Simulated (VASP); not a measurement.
Input:

```
CELL_PARAMETERS angstrom
      0.00000     2.91350     2.91350
      2.91350     0.00000     2.91350
      2.91350     2.91350     0.00000
ATOMIC_POSITIONS crystal
  Sr 0.00000 0.00000 0.00000
  Te 0.50000 0.50000 0.50000
```

Calculation: PBEsol GGA, VASP's PBE PAW potentials (set 64) (plane waves; VASP 6.6.1). Run with 500 eV cut-off, 11×11×11 Γ-centred mesh, first-order Methfessel-Paxton smearing of 0.10 eV, potentials Sr_sv Te.

Energy and stress use the plane-wave basis of the starting cell.

Question: The ions, cell shape and volume at an external pressure of 45.0 GPa are relaxed. Predict the relaxed structure.

Answer: 
```
CELL_PARAMETERS angstrom
      0.00000     2.82257     2.82257
      2.82257     0.00000     2.82257
      2.82257     2.82257     0.00000
ATOMIC_POSITIONS crystal
  Sr 0.00000 0.00000 0.00000
  Te 0.50000 0.50000 0.50000
```
Space group Fm-3m (225), at a tolerance of 0.03 Å.

Question: How do energy and volume change from the first to the last step?

Answer: The energy (σ→0) changes by +518.6 meV/atom and the volume by -9.1 %, in 5 ionic steps.

```
step  E(σ→0) (eV)  max force (eV/Å)  pressure (GPa)  volume (Å³)
----  -----------  ----------------  --------------  -----------
1         -7.2873             0.000           29.92        49.46
2         -1.4318             0.000          115.07        34.60
3         -6.3729             0.000           43.32        45.42
4         -6.2741             0.000           44.74        45.06
5         -6.2501             0.000           45.08        44.97
```

The compound is SrTe in the rock salt structure. This run relaxes it under an external pressure of 45 GPa. Symmetry was kept, so distortions that lower it aren't found. Real SrTe goes over to the CsCl structure well below this pressure, so the rock salt cell here is a compressed metastable phase, not the stable one.
